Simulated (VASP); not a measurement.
# Band-edge properties of BaH2, part 4 of 11

Wanted: where the band edges of BaH2 lie, how heavy the carriers are and how strain moves the gap. The cell is generated by rule, not measured, and may not be a known phase.

VASP 6.6.1, plane waves and PAW; the level of theory is named at each step.

So far, least gap on mesh and path (eV): step 3 (bands on a dense mesh, PBEsol) 1.41; step 5 (bands with spin-orbit coupling, PBEsol, spin-orbit coupling) 1.40.

The structure was built from a prototype and need not be the compound's stable phase.

### Step 7. Dielectric tensor, Born charges and zone-centre modes

This step: PBEsol; plane waves and PAW (Ba_sv, H); invented cell (VASP 6.6.1).

Perturbation theory gives the screening, the Born charges and the zone-centre modes; it wants a tight threshold.

Input file INCAR:

```
SYSTEM = BaH2
PREC = Accurate
ENCUT = 400
EDIFF = 1E-08
NELM = 100
ISMEAR = 0
SIGMA = 0.02
LREAL = .FALSE.
ALGO = Normal
GGA = PS
NBANDS = 12
LORBIT = 11
LWAVE = .FALSE.
LCHARG = .FALSE.
KPAR = 4
IBRION = 8
LEPSILON = .TRUE.
```

Input file POSCAR:

```
BaH2
1.0
    3.8890879980      0.0000000000      0.0000000000
   -1.9445439990      3.3680490030      0.0000000000
    0.0000000000      0.0000000000      6.0754300000
Ba H
1 2
Direct
    0.0000000000      0.0000000000      0.0000000000
    0.3333333330      0.6666666670      0.1933749905
    0.6666666670      0.3333333330      0.8066250095
```

Input file KPOINTS:

```
Automatic mesh
0
Gamma
12 12 8
0 0 0
```

PAW data sets: Ba_sv and H (PBE family, release 64).

Launch:

```console
mpirun -np 4 vasp_std
```

The log of the run:

```text
[... set-up lines as in an earlier step ...]
 entering main loop
       N       E                     dE             d eps       ncg     rms          rms(c)
DAV:   1     0.546978298486E+02    0.54698E+02   -0.42517E+03  3144   0.662E+02
DAV:   2    -0.684714120467E+01   -0.61545E+02   -0.58568E+02  4068   0.138E+02
DAV:   3    -0.103304584040E+02   -0.34833E+01   -0.34673E+01  4172   0.363E+01
DAV:   4    -0.104352755924E+02   -0.10482E+00   -0.10477E+00  4352   0.562E+00
DAV:   5    -0.104375224547E+02   -0.22469E-02   -0.22467E-02  4444   0.699E-01    0.621E+00
DAV:   6    -0.942469149006E+01    0.10128E+01   -0.76609E-01  3732   0.397E+00    0.335E+00
DAV:   7    -0.909007106229E+01    0.33462E+00   -0.10900E+00  3872   0.433E+00    0.746E-01
DAV:   8    -0.910593585906E+01   -0.15865E-01   -0.69763E-02  3664   0.138E+00    0.243E-01
DAV:   9    -0.911418825806E+01   -0.82524E-02   -0.22321E-02  3556   0.664E-01    0.151E-01
DAV:  10    -0.911479632979E+01   -0.60807E-03   -0.12288E-03  3768   0.149E-01    0.408E-02
DAV:  11    -0.911541526628E+01   -0.61894E-03   -0.66541E-04  3512   0.114E-01    0.339E-02
DAV:  12    -0.911544352444E+01   -0.28258E-04   -0.15596E-04  3940   0.539E-02    0.335E-03
DAV:  13    -0.911544861373E+01   -0.50893E-05   -0.12588E-05  3716   0.165E-02    0.573E-03
DAV:  14    -0.911544911433E+01   -0.50060E-06   -0.11560E-06  4116   0.626E-03    0.517E-04
DAV:  15    -0.911544916319E+01   -0.48861E-07   -0.98054E-08  3892   0.174E-03    0.449E-04
DAV:  16    -0.911544915587E+01    0.73214E-08   -0.74613E-09  3972   0.474E-04
   1 F= -.91154492E+01 E0= -.91154492E+01  d E =-.294348E-38
 Linear response reoptimize wavefunctions to high precision
DAV:   1    -0.911544915261E+01    0.32575E-08   -0.16012E-09  3868   0.194E-04
DAV:   2    -0.911544915261E+01    0.45475E-11   -0.55806E-11  2164   0.458E-05
 Linear response G [H, r] |phi>, progress :
  Direction:   1
       N       E                     dE             d eps       ncg     rms
RMM:   1    -0.432100071925E+02   -0.43210E+02    0.34589E+02  6974   0.800E+01
RMM:   2    -0.451378545807E+02   -0.19278E+01   -0.84905E+00  6117   0.140E+01
RMM:   3    -0.455059080169E+02   -0.36805E+00   -0.20527E+00  7187   0.460E+00
RMM:   4    -0.455477674503E+02   -0.41859E-01   -0.21486E-01  7337   0.137E+00
RMM:   5    -0.455533947687E+02   -0.56273E-02   -0.29380E-02  7530   0.453E-01
RMM:   6    -0.455540763462E+02   -0.68158E-03   -0.24622E-03  7348   0.123E-01
RMM:   7    -0.455541412947E+02   -0.64948E-04   -0.33550E-04  7478   0.391E-02
RMM:   8    -0.455541496180E+02   -0.83233E-05   -0.29279E-04  7398   0.125E-02
RMM:   9    -0.455541507593E+02   -0.11413E-05   -0.16483E-04  7538   0.458E-03
RMM:  10    -0.455541509775E+02   -0.21820E-06    0.15946E-05  7112   0.175E-03
RMM:  11    -0.455541510296E+02   -0.52094E-07   -0.31409E-05  6660   0.710E-04
RMM:  12    -0.455541510527E+02   -0.23087E-07   -0.54466E-06  5945   0.361E-04
RMM:  13    -0.455541510430E+02    0.97435E-08   -0.87610E-06  5302   0.227E-04
RMM:  14    -0.455541510319E+02    0.11079E-07    0.30897E-06  4918   0.181E-04
RMM:  15    -0.455541510253E+02    0.66120E-08   -0.65350E-06  4618   0.164E-04
RMM:  16    -0.455541510117E+02    0.13541E-07   -0.71510E-06  4387   0.158E-04
RMM:  17    -0.455541510117E+02    0.47685E-10   -0.27458E-06  4175   0.157E-04
RMM:  18    -0.455541510175E+02   -0.57714E-08   -0.43503E-06  3987   0.157E-04
 Linear response G [H, r] |phi>, progress :
  Direction:   2
       N       E                     dE             d eps       ncg     rms
RMM:   1    -0.421339543024E+02   -0.42134E+02    0.35907E+02  7001   0.802E+01
RMM:   2    -0.455707392313E+02   -0.34368E+01   -0.11092E+01  6284   0.148E+01
RMM:   3    -0.459853310588E+02   -0.41459E+00   -0.23855E+00  7421   0.487E+00
RMM:   4    -0.460303973616E+02   -0.45066E-01   -0.26191E-01  7516   0.139E+00
RMM:   5    -0.460344593818E+02   -0.40620E-02   -0.29976E-02  7649   0.432E-01
RMM:   6    -0.460350517236E+02   -0.59234E-03   -0.30211E-03  7550   0.124E-01
RMM:   7    -0.460350955941E+02   -0.43871E-04   -0.14784E-03  7708   0.392E-02
RMM:   8    -0.460351022023E+02   -0.66082E-05    0.20624E-05  7671   0.123E-02
RMM:   9    -0.460351027947E+02   -0.59233E-06   -0.15398E-04  7865   0.436E-03
RMM:  10    -0.460351030451E+02   -0.25045E-06    0.21200E-05  7411   0.159E-03
RMM:  11    -0.460351030180E+02    0.27098E-07   -0.60134E-06  6833   0.665E-04
RMM:  12    -0.460351029808E+02    0.37164E-07    0.73011E-06  6115   0.342E-04
RMM:  13    -0.460351030164E+02   -0.35597E-07    0.90719E-07  5484   0.234E-04
RMM:  14    -0.460351030048E+02    0.11655E-07    0.14240E-06  5080   0.199E-04
RMM:  15    -0.460351030075E+02   -0.27411E-08    0.31644E-06  4763   0.186E-04
RMM:  16    -0.460351030080E+02   -0.42213E-09    0.55767E-06  4482   0.183E-04
RMM:  17    -0.460351030151E+02   -0.71630E-08   -0.45940E-08  4296   0.182E-04
 Linear response G [H, r] |phi>, progress :
  Direction:   3
       N       E                     dE             d eps       ncg     rms
RMM:   1    -0.429319807049E+02   -0.42932E+02    0.29971E+02  6421   0.717E+01
RMM:   2    -0.450163320568E+02   -0.20844E+01   -0.65008E+00  5767   0.121E+01
RMM:   3    -0.452285740741E+02   -0.21224E+00   -0.91670E-01  7182   0.379E+00
RMM:   4    -0.452577039767E+02   -0.29130E-01   -0.77245E-02  7266   0.105E+00
RMM:   5    -0.452607499029E+02   -0.30459E-02   -0.77200E-03  7399   0.341E-01
RMM:   6    -0.452611405885E+02   -0.39069E-03   -0.94864E-04  7278   0.110E-01
RMM:   7    -0.452611994910E+02   -0.58903E-04   -0.85549E-05  7369   0.384E-02
RMM:   8    -0.452612085218E+02   -0.90308E-05   -0.76320E-05  7417   0.150E-02
RMM:   9    -0.452612101735E+02   -0.16516E-05   -0.89842E-05  7472   0.578E-03
RMM:  10    -0.452612104515E+02   -0.27801E-06   -0.12141E-05  7144   0.243E-03
RMM:  11    -0.452612105010E+02   -0.49542E-07   -0.65408E-06  6483   0.101E-03
RMM:  12    -0.452612105088E+02   -0.78123E-08    0.52807E-07  5693   0.489E-04
RMM:  13    -0.452612105096E+02   -0.73310E-09    0.25784E-06  5166   0.270E-04
RMM:  14    -0.452612105094E+02    0.12564E-09    0.56865E-06  4813   0.188E-04
RMM:  15    -0.452612105284E+02   -0.18937E-07    0.58677E-06  4566   0.155E-04
RMM:  16    -0.452612105153E+02    0.13094E-07    0.35061E-06  4242   0.139E-04
RMM:  17    -0.452612105121E+02    0.31313E-08    0.37152E-06  4060   0.136E-04
RMM:  18    -0.452612105118E+02    0.39576E-09    0.50197E-06  3921   0.136E-04
RMM:  19    -0.452612105115E+02    0.22724E-09    0.39361E-06  3786   0.135E-04
 Linear response to external field (no local field effect), progress :
  Direction:   1
[...]
Linear response to external field, progress :
  Direction:   3
       N       E                     dE             d eps       ncg     rms          rms(c)
RMM:   1    -0.419456961154E+00   -0.41946E+00   -0.11558E+00  7353   0.270E+00
RMM:   2    -0.442200135605E+00   -0.22743E-01   -0.36999E-02  6204   0.687E-01    0.103E+00
RMM:   3    -0.361412788876E+00    0.80787E-01   -0.62173E-02  5663   0.108E+00    0.498E-01
RMM:   4    -0.359103042902E+00    0.23097E-02   -0.61410E-02  5652   0.951E-01    0.213E-01
RMM:   5    -0.377230423242E+00   -0.18127E-01   -0.57437E-03  5600   0.431E-01    0.646E-02
RMM:   6    -0.381862428552E+00   -0.46320E-02   -0.92000E-04  5959   0.137E-01    0.282E-02
RMM:   7    -0.383499019496E+00   -0.16366E-02   -0.19160E-04  5929   0.680E-02    0.820E-03
RMM:   8    -0.383816481509E+00   -0.31746E-03   -0.54530E-05  6406   0.280E-02    0.245E-03
RMM:   9    -0.383837416949E+00   -0.20935E-04   -0.10476E-05  6837   0.965E-03    0.111E-03
RMM:  10    -0.383800023030E+00    0.37394E-04   -0.12843E-06  6925   0.409E-03    0.516E-04
RMM:  11    -0.383792732494E+00    0.72905E-05   -0.32705E-06  6910   0.168E-03    0.226E-04
RMM:  12    -0.383782670028E+00    0.10062E-04   -0.21545E-06  6654   0.778E-04    0.259E-05
RMM:  13    -0.383781847362E+00    0.82267E-06   -0.32190E-07  6515   0.309E-04    0.381E-05
RMM:  14    -0.383781226689E+00    0.62067E-06   -0.10434E-06  5618   0.129E-04    0.226E-05
RMM:  15    -0.383781164369E+00    0.62319E-07   -0.56534E-07  4995   0.719E-05    0.148E-05
RMM:  16    -0.383781130578E+00    0.33791E-07   -0.28613E-07  4065   0.513E-05    0.389E-06
 change of polarisation eV/A/(eV/A) component  3 :     0.014    -0.008     0.660
 dielectric tensor                  component  3 :     0.033    -0.018     2.501
 Linear response DOF=           4
 Linear response progress:
  Degree of freedom:   1/  4
       N       E                     dE             d eps       ncg     rms          rms(c)
RMM:   1    -0.181995273626E+00   -0.18200E+00    0.27162E-01 13137   0.299E+00
RMM:   2    -0.188454051756E+00   -0.64588E-02   -0.29207E-02 13751   0.688E-01    0.677E-02
RMM:   3    -0.188918897013E+00   -0.46485E-03   -0.18999E-03 17068   0.176E-01    0.456E-02
RMM:   4    -0.189060868945E+00   -0.14197E-03   -0.17545E-04 16096   0.654E-02    0.146E-02
RMM:   5    -0.189188845702E+00   -0.12798E-03   -0.21043E-05 16704   0.212E-02    0.334E-03
RMM:   6    -0.189234851063E+00   -0.46005E-04   -0.43865E-06 17013   0.706E-03    0.651E-04
RMM:   7    -0.189241364120E+00   -0.65131E-05   -0.26063E-06 17137   0.249E-03    0.215E-04
RMM:   8    -0.189239531404E+00    0.18327E-05   -0.11871E-06 18624   0.698E-04    0.566E-05
RMM:   9    -0.189238957981E+00    0.57342E-06   -0.44091E-07 17065   0.282E-04    0.341E-05
RMM:  10    -0.189239424864E+00   -0.46688E-06   -0.25428E-07 17840   0.127E-04    0.592E-06
RMM:  11    -0.189239469631E+00   -0.44767E-07   -0.11298E-07 18800   0.453E-05    0.292E-06
RMM:  12    -0.189239480806E+00   -0.11175E-07   -0.33220E-08 18836   0.186E-05    0.160E-06
RMM:  13    -0.189239467679E+00    0.13128E-07   -0.23573E-08 17638   0.108E-05    0.835E-07
RMM:  14    -0.189239471100E+00   -0.34213E-08   -0.10979E-08 15771   0.712E-06    0.139E-07
 first order change of Fermi-energy   0.13571E-03
 force on displaced ion       1 direction 1 :  -3.493   0.000   0.000
 Born effective charge ion    1 direction 1 :   2.565   0.000   0.000
 Linear response progress:
  Degree of freedom:   2/  4
       N       E                     dE             d eps       ncg     rms          rms(c)
RMM:   1    -0.230269548956E+00   -0.23027E+00    0.25379E-01  5422   0.291E+00
RMM:   2    -0.240016326601E+00   -0.97468E-02   -0.31101E-02  5336   0.655E-01    0.817E-02
RMM:   3    -0.241066074959E+00   -0.10497E-02   -0.23522E-03  6542   0.171E-01    0.628E-02
RMM:   4    -0.242039951914E+00   -0.97388E-03   -0.21334E-04  5322   0.937E-02    0.170E-02
RMM:   5    -0.241873520990E+00    0.16643E-03   -0.26386E-05  6481   0.211E-02    0.429E-03
RMM:   6    -0.241911784310E+00   -0.38263E-04   -0.64962E-06  5827   0.115E-02    0.143E-03
RMM:   7    -0.241918479878E+00   -0.66956E-05   -0.13661E-06  6510   0.449E-03    0.471E-04
RMM:   8    -0.241918837800E+00   -0.35792E-06   -0.25072E-07  6798   0.175E-03    0.192E-04
RMM:   9    -0.241915392804E+00    0.34450E-05   -0.17680E-08  6962   0.669E-04    0.144E-04
RMM:  10    -0.241915434183E+00   -0.41379E-07   -0.89270E-08  7378   0.263E-04    0.446E-05
RMM:  11    -0.241915783061E+00   -0.34888E-06   -0.75468E-08  7428   0.113E-04    0.184E-05
RMM:  12    -0.241915836103E+00   -0.53042E-07   -0.13084E-08  7720   0.445E-05    0.910E-06
RMM:  13    -0.241915831705E+00    0.43979E-08    0.13391E-08  7248   0.231E-05    0.135E-06
 first order change of Fermi-energy  -0.18900E-04
 force on displaced ion       1 direction 3 :   0.000  -0.000  -1.688
 Born effective charge ion    1 direction 3 :   0.000   0.000   1.605
 Linear response progress:
  Degree of freedom:   3/  4
       N       E                     dE             d eps       ncg     rms          rms(c)
RMM:   1    -0.164723821201E-01   -0.16472E-01   -0.81193E-03 30374   0.452E-01
RMM:   2    -0.163207877028E-01    0.15159E-03   -0.51675E-04 27117   0.988E-02    0.905E-02
RMM:   3    -0.166787061803E-01   -0.35792E-03   -0.17862E-04 28296   0.566E-02    0.507E-02
RMM:   4    -0.174497194048E-01   -0.77101E-03   -0.12832E-04 25454   0.554E-02    0.405E-03
RMM:   5    -0.174957602044E-01   -0.46041E-04   -0.11975E-05 30059   0.124E-02    0.171E-03
RMM:   6    -0.174991164049E-01   -0.33562E-05   -0.15740E-06 30741   0.445E-03    0.621E-04
RMM:   7    -0.175048657900E-01   -0.57494E-05   -0.20910E-07 30694   0.167E-03    0.234E-04
RMM:   8    -0.175024513554E-01    0.24144E-05   -0.17746E-07 32342   0.608E-04    0.776E-05
RMM:   9    -0.175035950030E-01   -0.11436E-05   -0.14681E-07 31781   0.289E-04    0.261E-05
RMM:  10    -0.175031515850E-01    0.44342E-06   -0.62525E-09 33626   0.103E-04    0.986E-06
RMM:  11    -0.175032451161E-01   -0.93531E-07   -0.28907E-08 34963   0.376E-05    0.348E-06
RMM:  12    -0.175032398473E-01    0.52688E-08   -0.17491E-09 34607   0.144E-05    0.128E-06
 first order change of Fermi-energy   0.10517E-04
 force on displaced ion       2 direction 1 :  -2.444  -0.000  -0.000
 Born effective charge ion    2 direction 1 :  -1.282  -0.000   0.000
 Linear response progress:
  Degree of freedom:   4/  4
       N       E                     dE             d eps       ncg     rms          rms(c)
RMM:   1    -0.165813441570E-01   -0.16581E-01   -0.81171E-03  6435   0.432E-01
RMM:   2    -0.166153996734E-01   -0.34056E-04   -0.31190E-04  6224   0.763E-02    0.951E-02
RMM:   3    -0.168673640047E-01   -0.25196E-03   -0.15543E-04  5944   0.528E-02    0.505E-02
RMM:   4    -0.175026737880E-01   -0.63531E-03   -0.17861E-04  5803   0.551E-02    0.573E-03
RMM:   5    -0.175588079386E-01   -0.56134E-04   -0.14023E-05  6039   0.155E-02    0.272E-03
RMM:   6    -0.175351791377E-01    0.23629E-04   -0.29026E-06  6467   0.623E-03    0.892E-04
RMM:   7    -0.175416612931E-01   -0.64822E-05   -0.50261E-07  6265   0.312E-03    0.382E-04
RMM:   8    -0.175354552343E-01    0.62061E-05   -0.14022E-07  7067   0.124E-03    0.168E-04
RMM:   9    -0.175360033431E-01   -0.54811E-06   -0.18160E-08  6963   0.464E-04    0.386E-05
RMM:  10    -0.175360916718E-01   -0.88329E-07    0.87707E-09  7503   0.179E-04    0.157E-05
RMM:  11    -0.175360407627E-01    0.50909E-07    0.14360E-09  7090   0.717E-05    0.592E-06
RMM:  12    -0.175360211484E-01    0.19614E-07    0.51412E-09  7664   0.270E-05    0.302E-06
RMM:  13    -0.175360016477E-01    0.19501E-07    0.16815E-09  7139   0.119E-05    0.978E-07
RMM:  14    -0.175360134938E-01   -0.11846E-07    0.12302E-09  7273   0.504E-06    0.775E-07
RMM:  15    -0.175360091185E-01    0.43753E-08    0.11779E-09  5853   0.266E-06    0.254E-07
 first order change of Fermi-energy  -0.16403E+01
 force on displaced ion       2 direction 3 :   0.000  -0.000  -1.563
 Born effective charge ion    2 direction 3 :  -0.000   0.000  -0.802
 Born effective charges drift removed
 Linear response finished
```

Run time: 16 min. Hardware: 4 MPI ranks of AMD EPYC 7R43, shared host; peak memory 3.5 GiB; 63 min of CPU time.

[end of part 4 of 11]

[Lines on the potential files, build, host, timing and source positions are cut from VASP's logs without a mark.]

[Logs are printed without paths, hosts, clocks, repeated set-up lines and the standing remarks that a program may print on its own settings, such as how far it seeks lower states.]

[Hosts, paths, dates, database ids (printed as entryN), source tags and the programs' standing remarks are cut or masked in the printed files.]

[In band tables of VASP the shares of atoms and orbitals are scaled to a sum of 1 inside the atoms' spheres.]
